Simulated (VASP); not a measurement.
Computed with TPSS meta-GGA, VASP's PBE PAW potentials (set 64) (plane waves; VASP).

Input for VASP

### POSCAR
```
MnAs
1
    1.7860958704    -3.0936083525    -0.0000000000
    1.7860958704     3.0936083525     0.0000000000
   -0.0000000000    -0.0000000000     5.3922245450
Mn As
2 2
Direct
  0.0000000000   0.0000000000   0.5000000000
  0.0000000000   0.0000000000   0.0000000000
  0.3333330000   0.6666670000   0.2500000000
  0.6666670000   0.3333330000   0.7500000000
```

### KPOINTS
```
K-points
0
G
  9 9 5
0 0 0
```

**INCAR**
```
SYSTEM = MnAs
PREC = Accurate; ENCUT = 520; LREAL = .FALSE.
LASPH = .TRUE.
EDIFF = 1E-6; NELM = 100; ALGO = Normal
LMAXMIX = 4; LMIXTAU = .TRUE.
ISMEAR = 1; SIGMA = 0.1
METAGGA = TPSS
MAGMOM = 2*3.6 2*0.0
ISPIN = 2
IBRION = 2; NSW = 60; ISIF = 3
EDIFFG = -0.02
LWAVE = .FALSE.; LCHARG = .FALSE.; LORBIT = 10
```

POTCAR, in this order: Mn_pv As (PBE.64 set). Program: vasp_std.

The run wrote:

File OSZICAR:
```
       N       E                     dE             d eps       ncg     rms          rms(c)
DAV:   1     0.377122628365E+03    0.37712E+03   -0.22231E+04  3752   0.179E+03
DAV:   2    -0.107249375577E+02   -0.38785E+03   -0.37225E+03  3770   0.510E+02
DAV:   3    -0.387632013523E+02   -0.28038E+02   -0.26836E+02  4838   0.154E+02
DAV:   4    -0.396111701534E+02   -0.84797E+00   -0.84170E+00  4216   0.253E+01
DAV:   5    -0.396277192719E+02   -0.16549E-01   -0.16534E-01  4720   0.397E+00    0.156E+01
DAV:   6    -0.678660165568E+02   -0.28238E+02   -0.95250E+01  3748   0.115E+02    0.840E+00
DAV:   7    -0.609704990735E+02    0.68955E+01   -0.19049E+01  3924   0.406E+01    0.131E+01
DAV:   8    -0.593774092881E+02    0.15931E+01   -0.59510E+00  3938   0.305E+01    0.349E+00
DAV:   9    -0.594280701116E+02   -0.50661E-01   -0.35161E-01  3962   0.372E+00    0.200E+00
DAV:  10    -0.594400826867E+02   -0.12013E-01   -0.36117E-02  4134   0.139E+00    0.140E+00
DAV:  11    -0.594293281241E+02    0.10755E-01   -0.41964E-02  4046   0.225E+00    0.526E-01
DAV:  12    -0.594288357398E+02    0.49238E-03   -0.69094E-03  4168   0.747E-01    0.190E-01
DAV:  13    -0.594290034571E+02   -0.16772E-03   -0.20583E-03  3846   0.450E-01    0.945E-02
DAV:  14    -0.594288662627E+02    0.13719E-03   -0.33477E-04  3978   0.187E-01    0.477E-02
DAV:  15    -0.594288611397E+02    0.51231E-05   -0.10764E-04  3902   0.928E-02    0.253E-02
DAV:  16    -0.594288570933E+02    0.40464E-05   -0.12829E-05  3992   0.353E-02    0.110E-02
DAV:  17    -0.594288526882E+02    0.44051E-05   -0.58627E-06  3476   0.240E-02    0.654E-03
DAV:  18    -0.594288519403E+02    0.74781E-06   -0.13999E-06  2064   0.120E-02
   1 F= -.59428852E+02 E0= -.59428500E+02  d E =-.594289E+02  mag=     5.4683
       N       E                     dE             d eps       ncg     rms          rms(c)
DAV:   1    -0.639813386046E+02   -0.45525E+01   -0.54614E+01  3840   0.939E+01    0.216E+01
DAV:   2    -0.664180626517E+02   -0.24367E+01   -0.80332E+01  4032   0.932E+01    0.239E+01
DAV:   3    -0.594870813708E+02    0.69310E+01   -0.14626E+01  3952   0.396E+01    0.531E+00
DAV:   4    -0.594916022037E+02   -0.45208E-02   -0.87019E-01  3930   0.641E+00    0.273E+00
DAV:   5    -0.594756233770E+02    0.15979E-01   -0.27774E-01  4450   0.375E+00    0.136E+00
DAV:   6    -0.594767450405E+02   -0.11217E-02   -0.34930E-02  3920   0.158E+00    0.591E-01
DAV:   7    -0.594779267345E+02   -0.11817E-02   -0.18201E-03  4190   0.347E-01    0.334E-01
DAV:   8    -0.594777148381E+02    0.21190E-03   -0.13128E-03  3902   0.382E-01    0.124E-01
DAV:   9    -0.594777140459E+02    0.79220E-06   -0.14660E-04  3876   0.115E-01    0.289E-02
DAV:  10    -0.594777234038E+02   -0.93578E-05   -0.10444E-05  3840   0.284E-02    0.148E-02
DAV:  11    -0.594777269968E+02   -0.35930E-05   -0.35425E-06  2770   0.179E-02    0.460E-03
DAV:  12    -0.594777288693E+02   -0.18726E-05   -0.13226E-06  2286   0.738E-03    0.273E-03
DAV:  13    -0.594777292038E+02   -0.33447E-06   -0.22178E-07  1964   0.451E-03
   2 F= -.59477729E+02 E0= -.59477594E+02  d E =-.488773E-01  mag=     6.0289
       N       E                     dE             d eps       ncg     rms          rms(c)
DAV:   1    -0.597102727242E+02   -0.23254E+00   -0.30498E+00  3892   0.213E+01    0.460E+00
DAV:   2    -0.596935326886E+02    0.16740E-01   -0.21143E+00  3908   0.178E+01    0.483E+00
DAV:   3    -0.594840841472E+02    0.20945E+00   -0.55176E-01  3908   0.933E+00    0.817E-01
DAV:   4    -0.594824863169E+02    0.15978E-02   -0.32315E-02  3842   0.882E-01    0.472E-01
DAV:   5    -0.594798438154E+02    0.26425E-02   -0.94036E-03  4058   0.992E-01    0.150E-01
DAV:   6    -0.594799991096E+02   -0.15529E-03   -0.38844E-04  3918   0.223E-01    0.787E-02
DAV:   7    -0.594800108400E+02   -0.11730E-04   -0.56566E-05  4244   0.742E-02    0.372E-02
DAV:   8    -0.594800237503E+02   -0.12910E-04   -0.13744E-05  3914   0.297E-02    0.101E-02
DAV:   9    -0.594800239962E+02   -0.24594E-06   -0.29028E-06  3376   0.158E-02
   3 F= -.59480024E+02 E0= -.59479785E+02  d E =-.511721E-01  mag=     5.7949
       N       E                     dE             d eps       ncg     rms          rms(c)
DAV:   1    -0.594809649404E+02   -0.94119E-03   -0.12010E-02  3888   0.134E+00    0.290E-01
DAV:   2    -0.594808400676E+02    0.12487E-03   -0.86354E-03  3936   0.114E+00    0.303E-01
DAV:   3    -0.594800537426E+02    0.78632E-03   -0.20331E-03  3918   0.560E-01    0.458E-02
DAV:   4    -0.594800555144E+02   -0.17719E-05   -0.11279E-04  3882   0.580E-02    0.299E-02
DAV:   5    -0.594800489313E+02    0.65832E-05   -0.36122E-05  4102   0.608E-02    0.101E-02
DAV:   6    -0.594800507364E+02   -0.18051E-05   -0.96890E-07  2154   0.106E-02    0.506E-03
DAV:   7    -0.594800528669E+02   -0.21305E-05   -0.23566E-07  1926   0.449E-03    0.130E-03
DAV:   8    -0.594800529512E+02   -0.84355E-07   -0.71978E-08  1910   0.305E-03
   4 F= -.59480053E+02 E0= -.59479808E+02  d E =-.512010E-01  mag=     5.7776
       N       E                     dE             d eps       ncg     rms          rms(c)
DAV:   1    -0.595001919729E+02   -0.20139E-01   -0.26817E-01  3874   0.635E+00    0.137E+00
DAV:   2    -0.594983065154E+02    0.18855E-02   -0.19090E-01  3934   0.533E+00    0.141E+00
DAV:   3    -0.594803233999E+02    0.17983E-01   -0.45745E-02  3914   0.266E+00    0.220E-01
DAV:   4    -0.594801910443E+02    0.13236E-03   -0.25221E-03  3858   0.266E-01    0.139E-01
DAV:   5    -0.594799855620E+02    0.20548E-03   -0.77944E-04  4090   0.285E-01    0.452E-02
DAV:   6    -0.594800018690E+02   -0.16307E-04   -0.24485E-05  3872   0.522E-02    0.225E-02
DAV:   7    -0.594800111589E+02   -0.92898E-05   -0.35428E-06  3378   0.169E-02    0.703E-03
DAV:   8    -0.594800121099E+02   -0.95109E-06   -0.86817E-07  2078   0.988E-03
   5 F= -.59480012E+02 E0= -.59479791E+02  d E =-.511602E-01  mag=     5.7009
       N       E                     dE             d eps       ncg     rms          rms(c)
DAV:   1    -0.594866857752E+02   -0.66746E-02   -0.87945E-02  3872   0.365E+00    0.784E-01
DAV:   2    -0.594864732998E+02    0.21248E-03   -0.64468E-02  3928   0.310E+00    0.820E-01
DAV:   3    -0.594802478032E+02    0.62255E-02   -0.15034E-02  3906   0.151E+00    0.120E-01
DAV:   4    -0.594801651254E+02    0.82678E-04   -0.82934E-04  3866   0.160E-01    0.802E-02
DAV:   5    -0.594800833661E+02    0.81759E-04   -0.25640E-04  4090   0.162E-01    0.268E-02
DAV:   6    -0.594800823158E+02    0.10503E-05   -0.73482E-06  3870   0.269E-02    0.143E-02
DAV:   7    -0.594800756534E+02    0.66624E-05   -0.16229E-06  2270   0.109E-02    0.338E-03
DAV:   8    -0.594800760151E+02   -0.36168E-06   -0.42178E-07  1932   0.695E-03
   6 F= -.59480076E+02 E0= -.59479828E+02  d E =-.512241E-01  mag=     5.7431
       N       E                     dE             d eps       ncg     rms          rms(c)
DAV:   1    -0.594815471728E+02   -0.14715E-02   -0.19532E-02  3878   0.172E+00    0.369E-01
DAV:   2    -0.594813638936E+02    0.18328E-03   -0.14080E-02  3934   0.145E+00    0.384E-01
DAV:   3    -0.594800687181E+02    0.12952E-02   -0.33287E-03  3914   0.716E-01    0.582E-02
DAV:   4    -0.594800677355E+02    0.98262E-06   -0.18254E-04  3860   0.732E-02    0.377E-02
DAV:   5    -0.594800559298E+02    0.11806E-04   -0.57002E-05  4076   0.768E-02    0.124E-02
DAV:   6    -0.594800585332E+02   -0.26034E-05   -0.15868E-06  2578   0.134E-02    0.629E-03
DAV:   7    -0.594800610972E+02   -0.25640E-05   -0.35137E-07  1916   0.537E-03    0.166E-03
DAV:   8    -0.594800614861E+02   -0.38890E-06   -0.96742E-08  1896   0.351E-03
   7 F= -.59480061E+02 E0= -.59479821E+02  d E =-.512095E-01  mag=     5.7225
```

File OUTCAR:
```
------------------------ aborting loop because EDIFF is reached ----------------------------------------
  FORCE on cell =-STRESS in cart. coord.  units (eV):
  Direction    XX          YY          ZZ          XY          YZ          ZX
  --------------------------------------------------------------------------------------
  Total        0.0577788      0.0577788     -0.0730368      0.0000000     -0.0000000      0.0000000
  in kB        1.4747230      1.4747225     -1.8641611      0.0000000     -0.0000000      0.0000000
  external PRESSURE =       0.3617615 kB  Pullay stress =       0.0000000 kB
  volume of cell :       62.77
      direct lattice vectors                 reciprocal lattice vectors
     1.815813087 -3.145080059  0.000000000     0.275358738 -0.158978465  0.000000000
     1.815813087  3.145080059  0.000000000     0.275358738  0.158978465  0.000000000
    -0.000000000 -0.000000000  5.495863638    -0.000000000  0.000000000  0.181955024
 POSITION                                       TOTAL-FORCE (eV/Angst)
 -----------------------------------------------------------------------------------
     -0.00000     -0.00000      2.74793         0.000000     -0.000000      0.000000
      0.00000      0.00000      0.00000         0.000000     -0.000000      0.000000
      1.81581      1.04836      1.37397         0.000000     -0.000000      0.000000
      1.81581     -1.04836      4.12190        -0.000000      0.000000     -0.000000
 -----------------------------------------------------------------------------------
    total drift:                                0.000000      0.000000      0.000000
  FREE ENERGIE OF THE ION-ELECTRON SYSTEM (eV)
  ---------------------------------------------------
  free  energy   TOTEN  =       -59.4800614861 eV

  energy  without entropy=      -59.4793400262  energy(sigma->0) =      -59.47982100

 total charge

# of ion       s       p       d       tot
------------------------------------------
    1        0.285   6.268   5.155  11.708
    2        0.285   6.268   5.155  11.708
    3        1.214   1.555   0.062   2.831
    4        1.214   1.555   0.062   2.831
--------------------------------------------------
tot          2.999  15.646  10.432  29.077

 magnetization (x)

# of ion       s       p       d       tot
------------------------------------------
    1        0.024   0.024   2.909   2.956
    2        0.024   0.024   2.909   2.956
    3        0.001  -0.139   0.007  -0.132
    4        0.001  -0.139   0.007  -0.132
--------------------------------------------------
tot          0.049  -0.230   5.830   5.649

 reached required accuracy - stopping structural energy minimisation
```
(Selected blocks of OUTCAR.)

### CONTCAR
```
MnAs
   1.00000000000000
     1.8158130868418914   -3.1450800591637091    0.0000000000000000
     1.8158130868418914    3.1450800591637091    0.0000000000000000
    -0.0000000000000000   -0.0000000000000000    5.4958636379941908
  Mn              As
     2     2
Direct
     0.0000000000000000    0.0000000000000000    0.5000000000000000
     0.0000000000000000    0.0000000000000000    0.0000000000000000
     0.3333330000000032    0.6666669999999968    0.2500000000000000
     0.6666669999999968    0.3333330000000032    0.7500000000000000
```

Energy and stress use the plane-wave basis of the starting cell. The moments were started parallel, and other spin orders were not tried in this run.

The compound is MnAs in the NiAs type structure. This run relaxes it. Symmetry was kept, so distortions that lower it aren't found. The start is the result of an earlier pass.
